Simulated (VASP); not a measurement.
Method: PBEsol GGA, VASP's PBE PAW potentials (set 64) (plane waves; VASP).

Input for VASP

INCAR:
```
SYSTEM=CdI2
PREC=Accurate; ENCUT=400; LREAL=.FALSE.
LASPH=.TRUE.; ICHARG=11
EDIFF=1E-7; NELM=100; ALGO=Normal
LMAXMIX=4
ISMEAR=0; SIGMA=0.05
GGA=PS
LWAVE=.FALSE.; LCHARG=.FALSE.; LORBIT=11
```

File POSCAR:
```
CdI2
6.8648020
  0.3070935946  -0.5319017497   0.0000000000
  0.3070935946   0.5319017497   0.0000000000
  0.0000000000   0.0000000000   1.0000000026
Cd I
1 2
Direct
  0.0000000000   0.0000000000   0.0000000000
  0.3333330000   0.6666670000   0.2489047810
  0.6666670000   0.3333330000   0.7510952190
```

KPOINTS:
```
k-points along high-symmetry lines
10
Line-mode
Reciprocal
  0.000000   0.000000   0.000000 ! GAMMA
  0.500000  -0.000000   0.000000 ! M

  0.500000  -0.000000   0.000000 ! M
  0.333333   0.333333   0.000000 ! K

  0.333333   0.333333   0.000000 ! K
  0.000000   0.000000   0.000000 ! GAMMA

  0.000000   0.000000   0.000000 ! GAMMA
  0.000000   0.000000   0.500000 ! A

  0.000000   0.000000   0.500000 ! A
  0.500000  -0.000000   0.500000 ! L

  0.500000  -0.000000   0.500000 ! L
  0.333333   0.333333   0.500000 ! H

  0.333333   0.333333   0.500000 ! H
  0.000000   0.000000   0.500000 ! A

  0.500000  -0.000000   0.500000 ! L
  0.500000  -0.000000   0.000000 ! M

  0.333333   0.333333   0.500000 ! H
  0.333333   0.333333   0.000000 ! K
```

POTCAR, in this order: Cd I (PBE.64 set). Program: vasp_std. Read from the step before: CHGCAR.

Output

File OSZICAR:
```
       N       E                     dE             d eps       ncg     rms          rms(c)
DAV:   1     0.143335009428E+03    0.14334E+03   -0.10271E+04  3068   0.106E+03
DAV:   2     0.170901957127E+01   -0.14163E+03   -0.13903E+03  3824   0.260E+02
DAV:   3    -0.565446235815E+01   -0.73635E+01   -0.73531E+01  3566   0.611E+01
DAV:   4    -0.576456055497E+01   -0.11010E+00   -0.11008E+00  4542   0.685E+00
DAV:   5    -0.576507433275E+01   -0.51378E-03   -0.51377E-03  3799   0.446E-01
DAV:   6    -0.576508521467E+01   -0.10882E-04   -0.10882E-04  4616   0.483E-02
DAV:   7    -0.576508540553E+01   -0.19086E-06   -0.19085E-06  3827   0.334E-03
DAV:   8    -0.576508541418E+01   -0.86502E-08   -0.86603E-08  3174   0.450E-04
   1 F= -.57650854E+01 E0= -.57650854E+01  d E =-.600276E-16
```

OUTCAR:
```
 val. band max:        2.0354006041   @ k =   0.0000   0.0000   0.5000

 cond. band min:       4.3333688116   @ k =   0.5000   0.0000   0.3889



 k-point     1 :       0.0000    0.0000    0.0000
  band No.  band energies     occupation
      1     -10.2052      2.00000
      2      -9.4717      2.00000
      3      -5.5534      2.00000
      4      -5.5534      2.00000
      5      -5.4341      2.00000
      6      -5.3397      2.00000
      7      -5.3397      2.00000
      8      -1.8400      2.00000
      9       1.7208      2.00000
     10       1.7208      2.00000
     11       1.8590      2.00000
     12       1.8892      2.00000
     13       1.8892      2.00000
     14       4.4489      0.00000
     15       6.3615      0.00000
     16       8.3055      0.00000
     17       8.3055      0.00000

 k-point     2 :       0.0556    0.0000    0.0000
  band No.  band energies     occupation
      1     -10.1889      2.00000
      2      -9.4690      2.00000
      3      -5.5506      2.00000
      4      -5.5455      2.00000
      5      -5.4303      2.00000
      6      -5.3406      2.00000
      7      -5.3394      2.00000
      8      -1.8243      2.00000
      9       1.4930      2.00000
     10       1.6284      2.00000
     11       1.7664      2.00000
     12       1.9185      2.00000
     13       1.9382      2.00000
     14       4.6104      0.00000
     15       6.5037      0.00000
     16       8.1258      0.00000
     17       8.3537      0.00000

 k-point     3 :       0.1111    0.0000    0.0000
  band No.  band energies     occupation
      1     -10.1410      2.00000
      2      -9.4614      2.00000
      3      -5.5431      2.00000
      4      -5.5229      2.00000
      5      -5.4195      2.00000
      6      -5.3432      2.00000
      7      -5.3380      2.00000
      8      -1.7795      2.00000
      9       1.0292      2.00000
     10       1.4540      2.00000
     11       1.5097      2.00000
     12       1.9141      2.00000
...
```

The density is held fixed in this step, so its total energy and stress have no physical meaning. Without a dispersion term in the relaxation, distances and binding between the weakly bound layers, chains or molecules are unreliable, and so is what depends on them. Unless said otherwise, spin-orbit coupling is left out, though it shifts the bands of the heavy elements here.

The compound is CdI2 in the 1T layered structure. It was relaxed first.
